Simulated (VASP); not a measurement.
Input:

```xyz
18
Lattice="4.6905 0.0000 0.0000 3.1270 3.4961 0.0000 0.0000 0.0000 30.5320" Properties=species:S:1:pos:R:3 pbc="T T T"
Rh     3.5111     1.5702     8.1218
Rh     5.8717     2.6259     8.8972
Rh     0.4115     0.1840     9.6553
Rh     2.7224     1.2175    10.5684
Rh     5.0603     2.2630    11.4250
Rh     7.4224     3.3194    12.2611
Rh     1.9523     0.8731    13.1327
Rh     4.3036     1.9246    13.9793
Rh     6.6524     2.9751    14.8220
Rh     1.1650     0.5210    15.7100
Rh     3.5139     1.5714    16.5527
Rh     5.8652     2.6230    17.3993
Rh     0.3950     0.1767    18.2709
Rh     2.7572     1.2330    19.1070
Rh     5.0951     2.2786    19.9636
Rh     7.4060     3.3121    20.8767
Rh     1.9458     0.8702    21.6347
Rh     4.3064     1.9259    22.4102
```

All values below come from PBE GGA, VASP's PBE PAW potentials (set 64) (plane waves; VASP). Settings: PREC = Normal, LREAL = Auto, 400 eV cut-off, 8×8×1 Γ-centred mesh, first-order Methfessel-Paxton smearing of 0.10 eV, potentials Rh_pv.

Predict the energy per atom (σ→0), band gap (on the k-mesh) with the smallest direct gap where there is one.

```json
{
 "band gap (on the k-mesh)": "none (metal, semimetal or under 0.01 eV)",
 "energy per atom (σ→0)": "-6.969 eV/atom"
}
```

The absolute energy has meaning only against runs of the same code, potentials and settings.

The cell is a thin slab with vacuum, built from Rh (fcc): (210) face.
